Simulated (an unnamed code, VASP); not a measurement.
# Cross-check of TaO2 (1T-TaO2, 1 layer) between VASP and the unnamed code, part 2 of 2

Wanted: the spread between two codes on one cell, functional and k mesh. Of the first pair: The structure shown is the start of the unnamed-code relaxation below; VASP solves that cell, so the two are compared at the walk's first step.

VASP 6.6.1 and the unnamed code.

So far: Starting point; the unnamed code: relaxation, PBE.

## Step 3: VASP: single point, PBE, start cell, pair 1

Level of this step: PBE; plane waves and PAW (O, Ta_pv) (VASP).

The same cell, functional, mesh and smearing now go to VASP, with its own data sets.

Lines of VASP's logs that name or quote its potential files are left out.

File INCAR:

```
SYSTEM = TaO2
PREC = Accurate
ENCUT = 520
EDIFF = 1E-06
NELM = 120
ISMEAR = -1
SIGMA = 0.05
LREAL = .FALSE.
ALGO = Normal
GGA = PE
NBANDS = 17
LASPH = .TRUE.
LORBIT = 11
LWAVE = .FALSE.
LCHARG = .FALSE.
ISIF = 2
LDIPOL = .TRUE.
IDIPOL = 3
DIPOL = 0.5 0.5 0.5
LVHAR = .TRUE.
GGA_COMPAT = .FALSE.
NELMDL = -8
```

File POSCAR:

```
TaO2
1.0
    3.1844900000      0.0000000000      0.0000000000
   -1.5922450000      2.7578490000      0.0000000000
    0.0000000000      0.0000000000     19.4525700000
O Ta
2 1
Direct
    0.6666666667      0.3333333333      0.4369602577
    0.3333333333      0.6666666667      0.5630397423
    0.0000000000      0.0000000000      0.5000000000
```

File KPOINTS:

```
Automatic mesh
0
Gamma
12 12 1
0 0 0
```

PAW data sets: O and Ta_pv (PBE family, release 64).

Started as:

```
$ mpirun -np 1 vasp_std
```

Numbers of over 12 decimals in the logs are rounded to 6 here.

What it wrote:

```text
[banner, memory and clock lines left out]
running    1 mpi-ranks, on    1 nodes
 distrk:  each k-point on    1 cores,    1 groups
 distr:  one band on    1 cores,    1 groups

 POSCAR found type information on POSCAR O Ta
 POSCAR found :  2 types and       3 ions
 LDA part: xc-table for (Slater+PW92), standard interpolation
 POSCAR, INCAR and KPOINTS ok, starting setup
 FFT: planning ... GRIDC
 FFT: planning ... GRID_SOFT
 FFT: planning ... GRID
 WAVECAR not read
 entering main loop
       N       E                     dE             d eps       ncg     rms          rms(c)
DAV:   1     0.151678341319E+03    0.15168E+03   -0.11221E+04   798   0.103E+03
DAV:   2    -0.160755409567E+02   -0.16775E+03   -0.16490E+03   838   0.252E+02
DAV:   3    -0.332568791502E+02   -0.17181E+02   -0.17043E+02   913   0.813E+01
DAV:   4    -0.334653843252E+02   -0.20851E+00   -0.20789E+00   910   0.100E+01
DAV:   5    -0.334679551090E+02   -0.25708E-02   -0.25644E-02   873   0.102E+00
DAV:   6    -0.334680215626E+02   -0.66454E-04   -0.66361E-04   930   0.145E-01
DAV:   7    -0.334680238115E+02   -0.22489E-05   -0.22466E-05   868   0.239E-02
DAV:   8    -0.334680238969E+02   -0.85337E-07   -0.84939E-07   819   0.436E-03    0.196E+01
DAV:   9    -0.286368318101E+02    0.48312E+01   -0.35205E+01   763   0.407E+01    0.909E+00
DAV:  10    -0.281001479199E+02    0.53668E+00   -0.49178E+00   742   0.142E+01    0.582E+00
DAV:  11    -0.280415292241E+02    0.58619E-01   -0.11215E+00   870   0.856E+00    0.225E+00
DAV:  12    -0.279913285849E+02    0.50201E-01   -0.17908E-01   802   0.321E+00    0.261E-01
DAV:  13    -0.279912298038E+02    0.98781E-04   -0.93057E-03   931   0.714E-01    0.114E-01
DAV:  14    -0.279910702907E+02    0.15951E-03   -0.10266E-03   968   0.234E-01    0.208E-02
DAV:  15    -0.279911063829E+02   -0.36092E-04   -0.10686E-04   805   0.816E-02    0.203E-02
DAV:  16    -0.279911332306E+02   -0.26848E-04   -0.40781E-05   889   0.398E-02    0.795E-03
DAV:  17    -0.279911385167E+02   -0.52861E-05   -0.62403E-06   859   0.172E-02    0.186E-03
DAV:  18    -0.279911738562E+02   -0.35340E-04   -0.23395E-06   718   0.748E-03    0.202E-03
DAV:  19    -0.279911843080E+02   -0.10452E-04   -0.31913E-07   544   0.383E-03    0.290E-03
DAV:  20    -0.279911934298E+02   -0.91218E-05   -0.65780E-07   613   0.579E-03    0.109E-03
DAV:  21    -0.279911955041E+02   -0.20743E-05   -0.27580E-07   554   0.339E-03    0.933E-04
DAV:  22    -0.279911963244E+02   -0.82036E-06   -0.59989E-08   564   0.137E-03
   1 F= -.27991196E+02 E0= -.27981181E+02  d E =-.200315E-01
```

OUTCAR, selected parts (step 3):

```text
ion  position               nearest neighbor table
   1  0.667  0.333  0.437-   3 2.21   3 2.21   3 2.21
   2  0.333  0.667  0.563-   3 2.21   3 2.21   3 2.21
   3  0.000  0.000  0.500-   2 2.21   1 2.21   2 2.21   1 2.21   1 2.21   2 2.21

  LATTYP: Found a hexagonal cell.
 ALAT       =     3.1844900000
 C/A-ratio  =     6.1085354327

 Subroutine GETGRP returns: Found 12 space group operations
 (whereof 12 operations were pure point group operations)

The static configuration has the point symmetry D_3d.

 Found     19 irreducible k-points:

   k-points           NKPTS =     19   k-points in BZ     NKDIM =     19   number of bands    NBANDS=     17

   dimension x,y,z NGX =    24 NGY =   24 NGZ =  150
   dimension x,y,z NGXF=    48 NGYF=   48 NGZF=  300

   ENCUT  =  520.0 eV  38.22 Ry    6.18 a.u.   5.92  5.92 36.17*2*pi/ulx,y,z

   NELECT =      23.0000    total number of electrons

 k-points in reciprocal lattice and weights: Automatic mesh
   0.00000000  0.00000000  0.00000000       0.007
   0.08333333  0.00000000  0.00000000       0.042
   0.16666667  0.00000000  0.00000000       0.042
   0.25000000  0.00000000  0.00000000       0.042
   0.33333333 -0.00000000  0.00000000       0.042
   0.41666667 -0.00000000  0.00000000       0.042
   0.50000000  0.00000000  0.00000000       0.021
   0.08333333  0.08333333  0.00000000       0.042
   0.16666667  0.08333333  0.00000000       0.083
[...]
0.33333333  0.25000000  0.00000000       0.083
   0.33333333  0.33333333  0.00000000       0.014

 dipolmoment           0.000000      0.000000      0.000000 electrons x Angstroem

 average (electrostatic) potential at core
       1 -80.0061       2 -80.0061       3 -48.6374

 E-fermi :  -3.5005

 k-point     1 :       0.0000    0.0000    0.0000
  band No.  band energies     occupation
    ...
      7      -9.3008      2.00000
      8      -9.3008      2.00000
      9      -7.1261      2.00000
     10      -6.8114      2.00000
     11      -6.8114      2.00000
     12      -3.3050      0.03930
     13      -3.3050      0.03930
     14      -2.3446      0.00000
     15      -1.2904      0.00000
     16       0.5765      0.00000
    ...

 k-point     2 :       0.0833    0.0000    0.0000
  band No.  band energies     occupation
    ...
      7      -9.3758      2.00000
      8      -9.2374      2.00000
      9      -7.1509      2.00000
     10      -7.0112      2.00000
     11      -6.9216      2.00000
     12      -3.3475      0.08956
     13      -3.1493      0.00178
     14      -2.3099      0.00000
     15      -0.9997      0.00000
     16       0.3060      0.00000
    ...

 k-point     3 :       0.1667    0.0000    0.0000
  band No.  band energies     occupation
    ...
      8      -9.0793      2.00000
      9      -7.8748      2.00000
     10      -7.1626      2.00000
     11      -6.8368      2.00000
     12      -3.5064      1.05831
     13      -2.7593      0.00000
     14      -2.2115      0.00000
     15      -0.4219      0.00000
     16       0.2107      0.00000
     17       0.7162      0.00000

  Total       -7.6160086     -7.6160073     -6.5607749      0.0000000      0.0000000      0.0000000
  in kB      -71.4250656    -71.4250533    -61.5287875      0.0000000      0.0000000      0.0000000
  external PRESSURE =     -68.1263021 kB  Pullay stress =       0.0000000 kB

  energy-cutoff  :      520.00
  volume of cell :      170.84
      direct lattice vectors                 reciprocal lattice vectors
     3.184490000  0.000000000  0.000000000     0.314022026  0.181300717  0.000000000
    -1.592245000  2.757849000  0.000000000     0.000000000  0.362601433  0.000000000
     0.000000000  0.000000000 19.452570000     0.000000000  0.000000000  0.051407089

 POSITION                                       TOTAL-FORCE (eV/Angst)
 -----------------------------------------------------------------------------------
      1.59225      0.91928      8.50000         0.000000     -0.000000      2.653852
     -0.00000      1.83857     10.95257        -0.000000      0.000000     -2.653852
      0.00000      0.00000      9.72629        -0.000000      0.000000      0.000000
 -----------------------------------------------------------------------------------
    total drift:                                0.000000     -0.000000      0.000000

  FREE ENERGIE OF THE ION-ELECTRON SYSTEM (eV)
  ---------------------------------------------------
  free  energy   TOTEN  =       -27.9911963244 eV

  energy  without entropy=      -27.9711648310  energy(sigma->0) =      -27.98118058

 vacuum level on the upper side and lower side of the slab         2.340         2.340

 total charge
# of ion       s       p       d       tot
------------------------------------------
    1        1.575   3.346   0.000   4.921
    2        1.575   3.346   0.000   4.921
    3        0.273   6.180   2.042   8.495
--------------------------------------------------
tot          3.423  12.872   2.042  18.337

[... 3 further parts left out ...]
```

## Step 4: Side by side

Known differences besides the potentials themselves: the data sets hold 25 valence electrons in the unnamed code (on its default PAW (the set named soft_2) files) and 23 in VASP; the cutoff is 420 eV in the unnamed code and 520 eV in VASP. Total energies have different zeros and are not compared.

Forces (eV/Å; atoms numbered as in POSCAR):

| atom | unnamed code x, y, z | VASP x, y, z |
| --- | --- | --- |
| O1 | 0.000, 0.000, 2.693 | 0.000, 0.000, 2.654 |
| O2 | 0.000, 0.000, -2.693 | 0.000, 0.000, -2.654 |
| Ta3 | 0.000, 0.000, 0.000 | 0.000, 0.000, 0.000 |

The forces differ by 18 meV/Å r.m.s., which is 1.5 % of the r.m.s. force of 1.251 eV/Å (both taken over all components). Where the cell holds vacuum, a pressure given here is an average over it and none of the material.

## Step 5: unnamed code: relaxation, PBE

This run makes the geometry at which the two programs are then compared.

The structure compared here is the end of the unnamed-code relaxation.

This is the run of step 2 again, met here at its other cell.

## Step 6: VASP: single point, PBE, cell relaxed in part, pair 2

The same cell, functional, mesh and smearing now go to VASP, with its own data sets.

INCAR, as its differences from that of step 3:

```diff
@@ -2,3 +2,3 @@
 PREC = Accurate
-ENCUT = 520
+ENCUT = 600
 EDIFF = 1E-06
```

File POSCAR:

```
TaO2
1.0
    3.0460933988      0.0000000000      0.0000000000
   -1.5230466994      2.6379942657      0.0000000000
    0.0000000000      0.0000000000     19.4525696565
O Ta
2 1
Direct
    0.6666666667      0.3333333333      0.4425651625
    0.3333333333      0.6666666667      0.5574348331
    0.0000000000      0.0000000000      0.5000000044
```

KPOINTS is that of step 3.

Started as:

```
$ mpirun -np 1 vasp_std
```

What it wrote:

```text
[... set-up lines as in an earlier step ...]
 entering main loop
       N       E                     dE             d eps       ncg     rms          rms(c)
DAV:   1     0.177047091355E+03    0.17705E+03   -0.12240E+04   798   0.118E+03
DAV:   2    -0.152620465317E+02   -0.19231E+03   -0.18914E+03   838   0.272E+02
DAV:   3    -0.333503914020E+02   -0.18088E+02   -0.17874E+02   853   0.870E+01
DAV:   4    -0.336118495356E+02   -0.26146E+00   -0.26074E+00   912   0.117E+01
[...]
DAV:  22    -0.286615039052E+02   -0.49792E-05   -0.30314E-07   727   0.188E-03    0.311E-04
DAV:  23    -0.286615053937E+02   -0.14885E-05   -0.29375E-08   711   0.737E-04    0.854E-05
DAV:  24    -0.286615059897E+02   -0.59602E-06   -0.11210E-08   653   0.471E-04
   1 F= -.28661506E+02 E0= -.28651227E+02  d E =-.205586E-01
```

From OUTCAR (step 6):

```text
  Total        0.1666265      0.1666265      0.0407732     -0.0000000      0.0000000      0.0000000
  in kB        1.7078930      1.7078930      0.4179183     -0.0000000      0.0000000      0.0000000
  external PRESSURE =       1.2779014 kB  Pullay stress =       0.0000000 kB

 POSITION                                       TOTAL-FORCE (eV/Angst)
 -----------------------------------------------------------------------------------
      1.52305      0.87933      8.60903        -0.000000      0.000000     -0.057494
     -0.00000      1.75866     10.84354         0.000000     -0.000000      0.057494
      0.00000      0.00000      9.72628         0.000000      0.000000      0.000000
 -----------------------------------------------------------------------------------
    total drift:                                0.000000     -0.000000      0.000040

  FREE ENERGIE OF THE ION-ELECTRON SYSTEM (eV)
  ---------------------------------------------------
  free  energy   TOTEN  =       -28.6615059897 eV

  energy  without entropy=      -28.6409474203  energy(sigma->0) =      -28.65122671

[... 1 part as in an earlier step ...]

[... 2 further parts left out ...]
[key lines of the parts left out:]
E-fermi :  -2.6617
```

## Step 7: Comparison

What differs besides the data sets and the points named for the pairs above, as far as they apply: the data sets hold 25 valence electrons in the unnamed code (on its default PAW (the set named soft_2) files) and 23 in VASP; the cutoff is 420 eV in the unnamed code and 600 eV in VASP; the unnamed code's pressure holds a Pulay correction, VASP's none. Total energies have different zeros and are not compared.

Both answers:

| quantity | unnamed code | VASP | difference |
| --- | --- | --- | --- |
| pressure (GPa) | 0.00 | 0.13 | -0.13 |
| work function, lower of the two faces (eV) | 5.04 | 5.07 | -0.04 |
| work function, higher of the two faces (eV) | 5.04 | 5.07 | -0.04 |

Forces (eV/Å; atoms numbered as in POSCAR):

| atom | unnamed code x, y, z | VASP x, y, z |
| --- | --- | --- |
| O1 | 0.000, 0.000, -0.003 | 0.000, 0.000, -0.057 |
| O2 | 0.000, 0.000, 0.003 | 0.000, 0.000, 0.057 |
| Ta3 | 0.000, 0.000, 0.000 | 0.000, 0.000, 0.000 |

The forces differ by 26 meV/Å r.m.s., where the r.m.s. force is 0.001 eV/Å in the unnamed code and 0.027 eV/Å in VASP: the atoms lie near their places of rest in the unnamed code, so a percentage would say little (all taken over all components). Where the cell holds vacuum, a pressure given here is an average over it and none of the material.

## Step 8: Outcome

```json
{
  "r.m.s. force difference (single point, PBE, start cell, pair 1)": "1.5 % of the r.m.s. force",
  "r.m.s. force difference (single point, PBE, cell relaxed in part, pair 2)": "26 meV/Å"
}
```

The r.m.s. force difference is 26 meV/Å (single point, PBE, cell relaxed in part, pair 2), beyond the 12 meV/Å picked in this series as the mark of a large difference. The data sets hold unlike numbers of valence electrons (25 in the unnamed code and 23 in VASP), so part of the differences may come from the potentials. What causes the difference of the single point, PBE, cell relaxed in part, pair 2 pair stays open here. Such differences can come from data sets, numerical settings and the points named under the comparisons, not from the functional's error against experiment.

[Lines on the potential files, build, host, timing and source positions are cut from VASP's logs without a mark.]

[Logs are printed without paths, hosts, clocks, repeated set-up lines and the standing remarks that a program may print on its own settings, such as how far it seeks lower states.]

[Hosts, paths, dates, database ids (printed as entryN), source tags and the programs' standing remarks are cut or masked in the printed files.]

[VASP runs that did not converge can be left out without a line of their own.]
